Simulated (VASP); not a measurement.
Ab initio molecular dynamics of Sb, 16 atoms on a 1×1×1 Γ-centred mesh, 50 steps of 1 fs from the perfect lattice with velocities for 800 K (constant energy). Method: PBE GGA, VASP's PBE PAW potentials (set 64) (plane waves; VASP).

Last frame:

```xyz
16
Lattice="7.9147 -4.3100 0.0000 7.9147 4.3100 0.0000 5.5676 0.0000 7.0866" Properties=species:S:1:pos:R:3 pbc="T T T"
Sb     2.2268    -0.0214     0.7538
Sb     5.1714     0.0918     4.1438
Sb     6.4353     2.0825     0.8536
Sb     9.0641     2.1805     4.3416
Sb     6.2217    -2.2622     0.8701
Sb     9.2656    -2.1874     4.3488
Sb    10.2537    -0.0046     0.8353
Sb    13.0382    -0.0825     4.2290
Sb     8.3281     0.1523     2.8305
Sb    11.0655     0.2958     6.3032
Sb    12.2932     1.9098     2.6765
Sb    15.1960     2.2210     6.3048
Sb    12.2206    -2.0803     2.7891
Sb    14.9842    -2.2852     6.0512
Sb    16.3738     0.1306     2.8766
Sb    19.0378    -0.1406     6.4847
```

**Question.** Give the radial distribution function of this frame (0.1 Å smoothing).

**Answer.** 
(r (Å), g(r)): (0.900, 0.00); (1.000, 0.00); (1.100, 0.00); (1.200, 0.00); (1.300, 0.00); (1.400, 0.00); (1.500, 0.00); (1.600, 0.00); (1.700, 0.00); (1.800, 0.00); (1.900, 0.00); (2.000, 0.00); (2.100, 0.00); (2.200, 0.00); (2.300, 0.02); (2.400, 0.19); (2.500, 0.93); (2.600, 1.97); (2.700, 2.16); (2.800, 1.64); (2.900, 1.08); (3.000, 0.75); (3.100, 0.53); (3.200, 0.43); (3.300, 0.66); (3.400, 0.88); (3.500, 1.00); (3.600, 1.18); (3.700, 1.08); (3.800, 0.68); (3.900, 0.45); (4.000, 0.56); (4.100, 0.96); (4.200, 1.67); (4.300, 2.48); (4.400, 2.73); (4.500, 2.42); (4.600, 1.94); (4.700, 1.33); (4.800, 0.80); (4.900, 0.63); (5.000, 0.69)
The highest peak lies at 4.40 Å.

Over the second half of the run the temperature averaged 1701 K and the pressure 14.3 GPa; the conserved energy drifted by -0.2 meV/atom. The run is too short for converged averages, and the Γ point alone samples so small a cell crudely.

The cell is a supercell, built from Sb (a7). Its lattice is the typed one, not relaxed at this level. With Γ-only sampling that lattice is far from equilibrium (forces of 1.9 eV/Å and a pressure of 9.3 GPa at the start), so the heating, the high pressure and the short bonds in this frame come from the setup and do not describe real antimony at 800 K.
